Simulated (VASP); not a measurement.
# KY18 in VASP: a series of runs

KY18 is run at these levels: PBE+D3(BJ); tasks: single point.

All numbers are computed with VASP 6.6.1; they aren't measurements. Logs are shortened: lines on timing, memory, paths and dates and some standing lists are left out, and cuts for length are marked.

## Step 1: The cell of the first run

The cell holds a slab with vacuum, 19 atoms: a = 7.300 Å, b = 10.950 Å, c = 18.734 Å, α = 90.00°, β = 90.00°, γ = 60.00°.

## Step 2: Single point, PBE+D3(BJ)

INCAR reads:

```
  PREC = Accurate
  ENCUT = 520
  EDIFF = 1E-7
  ISMEAR = -1
  SIGMA = 0.05
  LREAL = Auto
  LASPH = True
  NELM = 100
  ALGO = Normal
  ISIF = 2
  LWAVE = False
  LCHARG = False
  GGA = PE
  IVDW = 12
  NBANDS = 118
```

KPOINTS reads:

```
Automatic mesh
0
Gamma
  2 2 1
```

POSCAR reads:

```
KY18
1.0
    7.3000000000      0.0000000000      0.0000000000
    5.4750000000      9.4829780000      0.0000000000
    0.0000000000      0.0000000000     18.7341500000
Y K
18 1
Direct
    0.0000000000      0.0000000000      0.0533784559
    0.5000000000      0.0000000000      0.0533784559
   -0.0000005800      0.3333341066      0.0533784559
    0.4999994200      0.3333341066      0.0533784559
   -0.0000011600      0.6666682133      0.0533784559
    0.4999988400      0.6666682133      0.0533784559
   -0.0261506862      0.2373515999      0.2161347059
    0.4714064431      0.2018142402      0.2086243571
   -0.0147118952      0.5204377781      0.1980180579
    0.4861392786      0.5056955737      0.2082613836
    0.0225233756      0.8854391521      0.2289562110
    0.4521501276      0.8782473185      0.1953010945
    0.0998564820      0.0079721792      0.3953475338
    0.5558954117      0.0375093141      0.3436131343
    0.1090205711      0.3341460879      0.3577851143
    0.6800445331      0.3707168782      0.3703290515
    0.0672056576      0.7145751050      0.3933565174
    0.5158698756      0.7063287503      0.3563385582
    0.6032322147     -0.0329854187      0.5462484287
```

Potentials or basis: VASP PAW PBE potentials, release 64 (Y_sv, K_sv).

Started as:

```console
> cat potpaw_PBE.64/Y_sv/POTCAR potpaw_PBE.64/K_sv/POTCAR > POTCAR
> mpirun -np 1 vasp_std > vasp.out
```

OUTCAR:

```text
PREC = Accurate
   ENCUT = 520
   EDIFF = 1E-7
   ISMEAR = -1
   LREAL = Auto
   LASPH = True
   NELM = 100
   ISIF = 2
   GGA = PE
   IVDW = 12
 IVDW          = 12

 ion  position               nearest neighbor table
   1  0.000  0.000  0.053-  11 3.49   6 3.65   5 3.65   2 3.65   2 3.65   3 3.65   4 3.65  12 3.92
                             7 3.95
   2  0.500  0.000  0.053-  12 3.07   8 3.60   5 3.65   6 3.65   1 3.65   1 3.65   4 3.65   3 3.65

   3  1.000  0.333  0.053-   7 3.26   9 3.37   4 3.65   4 3.65   1 3.65   2 3.65   6 3.65   5 3.65
                             8 4.17  10 4.36
   4  0.500  0.333  0.053-   8 3.30  10 3.44   3 3.65   3 3.65   2 3.65   1 3.65   5 3.65   6 3.65
                             9 4.24   7 4.33
   5  1.000  0.667  0.053-   9 3.18   2 3.65   1 3.65   6 3.65   6 3.65   4 3.65   3 3.65  11 4.12
                            10 4.23
   6  0.500  0.667  0.053-  10 3.42  12 3.43   1 3.65   2 3.65   5 3.65   5 3.65   3 3.65   4 3.65
                             9 4.10
   7  0.974  0.237  0.216-   9 3.16  15 3.19   3 3.26  10 3.30  16 3.46   8 3.46  11 3.70  12 3.75
                             8 3.88   1 3.95  13 4.01   4 4.33
   8  0.471  0.202  0.209-  14 2.98   4 3.30  10 3.38   7 3.46   9 3.52   2 3.60  15 3.62  12 3.62
                            11 3.79   7 3.88   3 4.17  16 4.21
   9  0.985  0.520  0.198-   7 3.16   5 3.18   3 3.37  15 3.48   8 3.52  10 3.58  10 3.73  12 3.91
[... 9 lines left out ...]
  14  0.556  0.038  0.344-   8 2.98  15 3.27  12 3.56  13 3.63  11 3.65  17 3.76  18 3.79  19 3.85
                            13 3.94  16 4.21
  15  0.109  0.334  0.358-  16 2.96   7 3.19  14 3.27   9 3.48   8 3.62  13 3.67  17 4.08  18 4.21

  16  0.680  0.371  0.370-  15 2.96  18 3.26  10 3.36   7 3.46  13 3.64  17 4.19  14 4.21   8 4.21

  17  0.067  0.715  0.393-  18 3.30  13 3.34  11 3.53  14 3.76  15 4.08  18 4.13  16 4.19
  18  0.516  0.706  0.356-  16 3.26  13 3.26  17 3.30  12 3.46  10 3.61  14 3.79  11 3.93  17 4.13
                             9 4.21  15 4.21
  19  0.603  0.967  0.546-  14 3.85

  LATTYP: Found a simple monoclinic cell.
 ALAT       =     7.3000000000
 B/A-ratio  =     2.5663219178
 C/A-ratio  =     1.3228756325
 COS(beta)  =    -0.1889822398

  Lattice vectors:

 A1 = (   7.3000000000,   0.0000000000,   0.0000000000)
 A2 = (   0.0000000000,   0.0000000000, -18.7341500000)
 A3 = (  -1.8250000000,   9.4829780000,   0.0000000000)

Analysis of symmetry for initial positions (statically):
=====================================================================
 Subroutine PRICEL returns:
 Original cell was already a primitive cell.

 Routine SETGRP: Setting up the symmetry group for a
 simple monoclinic supercell.

 Subroutine GETGRP returns: Found  1 space group operations
[... 138 lines left out ...]
   POTIM  = 0.5000    time-step for ionic-motion
   TEBEG  =    0.0;   TEEND  =   0.0 temperature during run
   PSTRESS=    0.0 pullay stress
   NELECT =     207.0000    total number of electrons
   NUPDOWN=      -1.0000    fix difference up-down
   EMIN   =  10.00;   EMAX   =-10.00  energy-range for DOS
   EFERMI =   0.00;   METHOD = LEGACY
   ISMEAR =    -1;   SIGMA  =   0.05  broadening in eV -4-tet -1-fermi 0-gaus
   EFERMI_NEDOS =   21; number of points for ismear=-14 and -15
   IALGO  =     38    algorithm
   IMIX   =      4    mixing-type and parameters
     AMIX     =   0.40;   BMIX     =  1.00
     AMIX_MAG =   1.60;   BMIX_MAG =  1.00
  volume/ion in A,a.u.               =      68.26       460.62
  Fermi-wavevector in a.u.,A,eV,Ry     =   0.888037  1.678147 10.729688  0.788610
  Thomas-Fermi vector in A             =   2.009414
   LORBIT       =      0    0 simple, 1 ext, 2 COOP (PROOUT), +10 PAW based schemes
   GGA     = PE    functional components
   LHFCALC =     F    Hartree Fock is set to
   AEXX    =    0.0000 exact exchange contribution
   IVDW    =    12    specifies the selected vdW correction
   LEPSILON=     F    determine dielectric tensor
   LRPA    =     F    only Hartree local field effects (RPA)
 non-spin polarized calculation
  energy-cutoff  :      520.00
  volume of cell :     1296.89
 maximum number of plane-waves:     34955
   NGX = 27   NGY = 41   NGZ = 69

 number of electron     207.0000002 magnetization

 Free energy of the ion-electron system (eV)
  ---------------------------------------------------
  ext. energy  EPLUGINS =         0.00000000
  ---------------------------------------------------
  free energy    TOTEN  =      -104.64832748 eV

  energy without entropy =     -104.29489951  energy(sigma->0) =     -104.47161349

 E-fermi :   0.0618     XC(G=0):  -5.6285

 val. band max:        0.0373181211   @ k =   0.5000   0.5000   0.0000
 cond. band min:       0.0644917457   @ k =   0.0000   0.0000   0.0000
 fundamental gap:      0.0271736246
 Fermi energy:         0.0618138165

 k-point     1 :       0.0000    0.0000    0.0000
  band No.  band energies     occupation
      1     -43.4604      2.00000
      2     -43.3091      2.00000
      3     -43.2579      2.00000
      4     -43.2033      2.00000
      5     -43.1284      2.00000
      6     -43.1141      2.00000
[... 461 lines left out ...]
    114       0.4753      0.00051
    115       0.4989      0.00032
 [bands above 115 left out]

------------------------ aborting loop because EDIFF is reached ----------------------------------------

 Edisp (eV)   -4.25341

 E8    (eV) :    -2.3122

  FORCE on cell =-STRESS in cart. coord.  units (eV):
  Direction    XX          YY          ZZ          XY          YZ          ZX
  --------------------------------------------------------------------------------------
  -------------------------------------------------------------------------------------
  Total     -15.15797   -11.10419    -4.31465     4.38061    -3.51763    -2.93290
  in kB     -18.72622   -13.71816    -5.33033     5.41182    -4.34569    -3.62332
  external pressure =      -12.59 kB  Pullay stress =        0.00 kB

 VOLUME and BASIS-vectors are now :
 -----------------------------------------------------------------------------
  energy-cutoff  :      520.00
  volume of cell :     1296.89
      direct lattice vectors                 reciprocal lattice vectors
     7.300000000  0.000000000  0.000000000     0.136986301 -0.079089079  0.000000000
     5.475000000  9.482978000  0.000000000     0.000000000  0.105452106  0.000000000
     0.000000000  0.000000000 18.734150000     0.000000000  0.000000000  0.053378456

 POSITION                                       TOTAL-FORCE (eV/Angst)
 -----------------------------------------------------------------------------------
      0.00000      0.00000      1.00000         0.178848      0.047205      0.465712
      3.65000      0.00000      1.00000         0.207276      0.198308     -0.370402
      9.12500      3.16100      1.00000        -0.030914      0.018567     -0.154025
      5.47500      3.16100      1.00000        -0.028490      0.084493      0.061591
     10.95000      6.32200      1.00000         0.223758      0.365155     -0.022826
      7.30000      6.32200      1.00000         0.099293     -0.177475      0.187055
[... 11 lines left out ...]
      7.63300      6.69810      6.67570         1.000185      0.133319     -0.565094
      9.69800      9.17018     10.23350        -0.045133      0.048243     -0.071497
 -----------------------------------------------------------------------------------
    total drift:                                0.002586      0.004245     -0.000256

  FREE ENERGIE OF THE ION-ELECTRON SYSTEM (eV)
  ---------------------------------------------------
  free  energy   TOTEN  =      -108.9017394771 eV

  energy  without entropy=     -108.5483115061  energy(sigma->0) =     -108.72502549
```

stdout:

```text
POSCAR found type information on POSCAR Y K
 POSCAR found :  2 types and      19 ions
 scaLAPACK will be used
 LDA part: xc-table for (Slater+PW92), standard interpolation
 POSCAR, INCAR and KPOINTS ok, starting setup
 FFT: planning ... GRIDC
 FFT: planning ... GRID_SOFT
 FFT: planning ... GRID
 WAVECAR not read
 entering main loop
```

It took 29 min on 1 thread of Intel Xeon 6975P-C (Granite Rapids), shared host; peak memory 1.3 GiB.

What came out:

| Property | Result |
| --- | --- |
| Free energy | -108.9017 eV |
| Largest force | 2.009 eV/Å |
| Band gap on the k mesh | zero (an odd number of electrons rules out a gap without spin polarisation) |
| Dispersion energy per atom | -0.224 eV |

Forces on the atoms (eV/Å):
```
Y    0.179  0.047  0.466
Y    0.207  0.198 -0.370
Y   -0.031  0.019 -0.154
Y   -0.028  0.084  0.062
Y    0.224  0.365 -0.023
Y    0.099 -0.177  0.187
Y   -0.590 -1.544  0.076
Y    0.284  0.182 -0.675
Y   -0.031  0.942  0.613
Y   -0.074  1.119  0.046
Y   -1.037 -0.403  0.047
Y    0.568 -0.149  0.506
Y    0.022  0.765 -0.446
Y    0.420 -1.071  0.518
Y    1.245  0.569  0.136
Y   -1.910 -0.585  0.219
Y   -0.501 -0.542 -0.571
Y    1.000  0.133 -0.565
K   -0.045  0.048 -0.071
```

Levels at points of the mesh, in eV from the Fermi level:
```tsv
k point	band 101	band 102	band 103	band 104	band 105	band 106
(0.00, 0.00, 0.00)	-0.11	-0.08	0.00	0.04	0.11	0.14
(0.50, 0.00, 0.00)	-0.18	-0.11	-0.09	0.00	0.04	0.11
(0.00, 0.50, 0.00)	-0.12	-0.07	-0.04	0.04	0.08	0.13
(0.50, 0.50, 0.00)	-0.16	-0.11	-0.09	-0.02	0.01	0.03
```

Caveat: the k points lie up to 0.44 Å⁻¹ apart, too coarse for converged energies and pressures of a metal; there is no dipole correction, which matters where the two faces differ.

(Part 1 of 2 ends here.)

The gap in the log of VASP goes by the Fermi energy; the results here count the filled bands.